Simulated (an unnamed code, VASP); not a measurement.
# BAs: VASP beside the unnamed code, part 2 of 2

Wanted: the spread between two codes on one cell, functional and k mesh. The structure shown is the end of the unnamed-code relaxation below.

VASP 6.6.1 and the unnamed code.

So far: Starting point; the unnamed code: relaxation, PBE; VASP: single point, PBE, pair 1.

## (3) VASP: single point, PBE, pair 1 (continued)

Level of this step: PBE; plane waves and PAW (B, As) (VASP).

Numbers of over 12 decimals in the logs are rounded to 6 here.

From OUTCAR (step 3):

```text
ion  position               nearest neighbor table
   1  0.333  0.667  0.420-   2 1.95   2 1.95   2 1.95
   2  0.667  0.333  0.420-   1 1.95   1 1.95   1 1.95

  LATTYP: Found a hexagonal cell.
 ALAT       =     3.3844683208
 C/A-ratio  =     7.0321237323

 Subroutine GETGRP returns: Found 12 space group operations
 (whereof  6 operations were pure point group operations)

The static configuration has the point symmetry C_3v.
 The point group associated with its full space group is D_3h.

 Found     12 irreducible k-points:

   k-points           NKPTS =     12   k-points in BZ     NKDIM =     12   number of bands    NBANDS=     10

   dimension x,y,z NGX =    24 NGY =   24 NGZ =  160
   dimension x,y,z NGXF=    48 NGYF=   48 NGZF=  320

   ENCUT  =  420.0 eV  30.87 Ry    5.56 a.u.   5.66  5.66 39.77*2*pi/ulx,y,z

   NELECT =       8.0000    total number of electrons

 k-points in reciprocal lattice and weights: Automatic mesh
   0.00000000  0.00000000  0.00000000       0.012
   0.11111111  0.00000000  0.00000000       0.074
   0.22222222  0.00000000  0.00000000       0.074
   0.33333333  0.00000000  0.00000000       0.074
   0.44444444  0.00000000  0.00000000       0.074
   0.11111111  0.11111111  0.00000000       0.074
   0.22222222  0.11111111  0.00000000       0.148
   0.33333333  0.11111111  0.00000000       0.148
   0.44444444  0.11111111  0.00000000       0.074
   0.22222222  0.22222222  0.00000000       0.074
   0.33333333  0.22222222  0.00000000       0.148
   0.33333333  0.33333333  0.00000000       0.025

 dipolmoment           0.000000      0.000000      0.000001 electrons x Angstroem

 average (electrostatic) potential at core
       1 -36.7969       2 -58.2388

 E-fermi :  -3.2931

 k-point     1 :       0.0000    0.0000    0.0000
  band No.  band energies     occupation
      1     -17.4819      2.00000
      2      -7.5901      2.00000
      3      -5.1984      2.00000
      4      -5.1984      2.00000
      5      -0.0671      0.00000
      6       0.1373      0.00000
      7       0.9755      0.00000
      8       1.1429      0.00000
      9       1.1429      0.00000
    ...

 k-point     2 :       0.1111    0.0000    0.0000
  band No.  band energies     occupation
      1     -17.3114      2.00000
      2      -7.3972      2.00000
      3      -6.2479      2.00000
      4      -5.5522      2.00000
      5       0.1280      0.00000
      6       0.2737      0.00000
      7       1.1835      0.00000
      8       1.5291      0.00000
      9       1.7224      0.00000
    ...

 k-point     3 :       0.2222    0.0000    0.0000
  band No.  band energies     occupation
      1     -16.8117      2.00000
      2      -8.2420      2.00000
      3      -6.8290      2.00000
      4      -6.2568      2.00000
      5      -0.3200      0.00000
      6       0.8151      0.00000
      7       1.4427      0.00000
      8       1.8896      0.00000
      9       2.1787      0.00000
    ...

  Total        0.1911769      0.1911769     -0.0056797      0.0000000      0.0000000      0.0000000
  in kB        1.2973510      1.2973510     -0.0385434      0.0000000      0.0000000      0.0000000
  external PRESSURE =       0.8520529 kB  Pullay stress =       0.0000000 kB

  energy-cutoff  :      420.00
  volume of cell :      236.10
      direct lattice vectors                 reciprocal lattice vectors
     3.384468321  0.000000000  0.000000000     0.295467384  0.170588174  0.000000000
    -1.692234160  2.931035544  0.000000000     0.000000000  0.341176347  0.000000000
     0.000000000  0.000000000 23.800000000     0.000000000  0.000000000  0.042016807

 POSITION                                       TOTAL-FORCE (eV/Angst)
 -----------------------------------------------------------------------------------
     -0.00000      1.95402     10.00000         0.000000      0.000000     -0.000000
      1.69223      0.97701     10.00000         0.000000      0.000000      0.000000
 -----------------------------------------------------------------------------------
    total drift:                                0.000001     -0.000000      0.000004

  FREE ENERGIE OF THE ION-ELECTRON SYSTEM (eV)
  ---------------------------------------------------
  free  energy   TOTEN  =       -10.6416387684 eV

  energy  without entropy=      -10.6416387684  energy(sigma->0) =      -10.64163877

 vacuum level on the upper side and lower side of the slab         1.234         1.234

 total charge
# of ion       s       p       d       tot
------------------------------------------
    1        0.682   1.154   0.000   1.836
    2        1.166   1.709   0.070   2.946
--------------------------------------------------
tot          1.848   2.863   0.070   4.782

[... 3 further parts left out ...]
```

The run ends at a pressure of 0.09 GPa.

## (4) Comparison

Known differences besides the potentials themselves: fixed occupations in the unnamed code, narrow Gaussian smearing in VASP; the unnamed code cuts the interaction across the vacuum, VASP repeats the sheet with a dipole correction (LDIPOL); the data sets hold 18 valence electrons in the unnamed code (on its PAW soft_1 files) and 8 in VASP. Total energies have different zeros and are not compared.

Both answers:

| quantity | unnamed code | VASP | difference |
| --- | --- | --- | --- |
| gap on the k mesh (eV) | 0.755 | 0.746 | +0.009 |

A gap on the mesh is an upper bound, since the band edges may lie between its points. Where the cell holds vacuum, a pressure given here is an average over it and none of the material.

## (5) the unnamed code: relaxation, PBE

This run makes the geometry at which the two programs are then compared.

The structure compared here is the end of the unnamed-code relaxation.

The input, input.yaml:

```yaml
crystal:
  lattice:
    - [3.39, 0.0, 0.0]
    - [-1.695, 2.93583, 0.0]
    - [0.0, 0.0, 20.0]
  atoms:
    - { symbol: B, position: [0.333333, 0.666667, 0.5] }
    - { symbol: As, position: [0.666667, 0.333333, 0.5] }
  periodic: [true, true, false]
kpoints:
  mp_grid: { grid: [9, 9, 1] }
hamiltonian:
  xc: pbe
  pseudopotentials: { kind: paw, paw: { folder: soft_1 } }
scf:
  occupations: { method: gaussian, width: 0.02 }
output:
  forces: true
  stress: true
  eigenvalues: true
  write_density: true
  write_potential: true
  elf: true
  volumetric_format: npy
relax:
  adjacent_minimum: "off"
  f_tol: 0.005
  max_steps: 80
  cell: { stress_2d_tol: 0.02 }
```

Started as:

```bash
dft run input.yaml --threads 4 --pin off --max-ram 16384MiB --backend cpu --events-out ev --progress --plain --runs-dir out
```

The log of the run:

```text
[...]
° read free of the cell's end (the report's vacuum.weakly_bound_levels)
--- Relaxed structure (3 steps of the walk, 3 accepted, 1 SCFs on fresh bases) ---
[...]
cell:  # Å, volume = 236.0959 Å³
    - [3.384468, 0.0, 0.0]
    - [-1.692234, 2.931036, 0.0]
    - [0.0, 0.0, 23.8]
  atoms:
    - { symbol: B, position: [0.333333, 0.666667, 0.420168] }
    - { symbol: As, position: [0.666667, 0.333333, 0.420168] }
[key lines of the parts left out:]
SCF converged after 5 iterations
Free energy (F): -5011.348326 eV
Fermi energy:    -4.530858 eV
P = ½ c Tr σ = -0.0002 N/m
```

Wall time 4.1 s (4 threads of Arm Neoverse V2, shared host); peak memory 0.47 GiB.

## (6) VASP: single point, PBE, pair 2

The same cell, functional, mesh and smearing now go to VASP, with its own data sets.

The input, INCAR:

```
SYSTEM = BAs
PREC = Accurate
ENCUT = 420
EDIFF = 1E-06
NELM = 120
ISMEAR = 0
SIGMA = 0.02
LREAL = .FALSE.
ALGO = Normal
GGA = PE
NBANDS = 10
LORBIT = 11
LWAVE = .FALSE.
LCHARG = .FALSE.
ISIF = 2
LDIPOL = .TRUE.
IDIPOL = 3
DIPOL = 0.5 0.5 0.42
LVHAR = .TRUE.
LASPH = .TRUE.
GGA_COMPAT = .FALSE.
EFERMI = MIDGAP
NELMDL = -8
KPAR = 2
```

The input, POSCAR:

```
BAs
1.0
    3.3844683208      0.0000000000      0.0000000000
   -1.6922341604      2.9310355441      0.0000000000
    0.0000000000      0.0000000000     23.8000000000
B As
1 1
Direct
    0.3333333333      0.6666666667      0.4201680672
    0.6666666666      0.3333333334      0.4201680672
```

The input, KPOINTS:

```
Automatic mesh
0
Gamma
9 9 1
0 0 0
```

Potentials, in the order of the species: B and As (PBE family, release 64).

Started as:

```bash
mpirun -np 2 vasp_std
```

The log of the run:

```text
[... set-up lines as in an earlier step ...]
 entering main loop
       N       E                     dE             d eps       ncg     rms          rms(c)
DAV:   1     0.460955445684E+02    0.46096E+02   -0.22498E+03   240   0.437E+02
[... 8 cycles as in an earlier step ...]
DAV:  10    -0.106675683069E+02    0.68138E-01   -0.16694E-01   354   0.200E+00    0.112E+00
[... 1 cycle as in an earlier step ...]
DAV:  12    -0.106420166971E+02    0.89455E-03   -0.16697E-03   356   0.196E-01    0.134E-01
[... 1 cycle as in an earlier step ...]
DAV:  14    -0.106404127598E+02    0.56292E-04   -0.71832E-05   326   0.393E-02    0.503E-02
[... 1 cycle as in an earlier step ...]
DAV:  16    -0.106410700687E+02   -0.34057E-03   -0.44986E-05   288   0.344E-02    0.122E-02
[... 2 cycles as in an earlier step ...]
DAV:  19    -0.106415822456E+02   -0.55442E-04   -0.40490E-06   338   0.808E-03    0.980E-03
[... 2 cycles as in an earlier step ...]
DAV:  22    -0.106416375219E+02   -0.64248E-05   -0.27735E-07   290   0.163E-03    0.424E-04
[... 1 cycle as in an earlier step ...]
DAV:  24    -0.106416387684E+02   -0.24010E-06   -0.41645E-09   296   0.271E-04
   1 F= -.10641639E+02 E0= -.10641639E+02  d E =-.585465-154
```

Parts of OUTCAR (step 6):

```text
 POSITION                                       TOTAL-FORCE (eV/Angst)
 -----------------------------------------------------------------------------------
     -0.00000      1.95402     10.00000         0.000000     -0.000000      0.000000
      1.69223      0.97701     10.00000        -0.000000      0.000000     -0.000000
 -----------------------------------------------------------------------------------
    total drift:                                0.000001     -0.000000      0.000004

[... 5 parts as in an earlier step ...]

[... 1 further part left out ...]
[key lines of the parts left out:]
E-fermi :  -3.2931
```

The run ends at a pressure of 0.09 GPa.

## (7) Side by side

What differs besides the data sets and the points named for the pairs above, as far as they apply: the data sets hold 18 valence electrons in the unnamed code (on its PAW soft_1 files) and 8 in VASP; the unnamed code takes its cutoff from its data sets, VASP runs at 420 eV. Total energies have different zeros and are not compared.

Compared:

```
              quantity  unnamed  VASP  difference
gap on the k mesh (eV)   0.755  0.746      +0.009
```

A gap on the mesh is an upper bound, since the band edges may lie between its points. Where the cell holds vacuum, a pressure given here is an average over it and none of the material.

## (8) What came out

```json
{
 "difference in gap on the k mesh (single point, PBE, pair 1)": "0.0094 eV",
 "difference in gap on the k mesh (single point, PBE, pair 2)": "0.0094 eV"
}
```

In words: The difference in gap on the k mesh is 0.0094 eV (single point, PBE, pair 1), within the 0.08 eV picked in this series as the mark of a large difference. The data sets hold unlike numbers of valence electrons (18 in the unnamed code and 8 in VASP), so part of the differences may come from the potentials. Pairs 1 and 2 hold one cell, so they aren't independent. How closely two codes agree says nothing of how well the functional describes the real material.

[Lines on the potential files, build, host, timing and source positions are cut from VASP's logs without a mark.]

[Logs are printed without paths, hosts, clocks, repeated set-up lines and the standing remarks that a program may print on its own settings, such as how far it seeks lower states.]

[Hosts, paths, dates, database ids (printed as entryN), source tags and the programs' standing remarks are cut or masked in the printed files.]

[VASP runs that did not converge can be left out without a line of their own.]
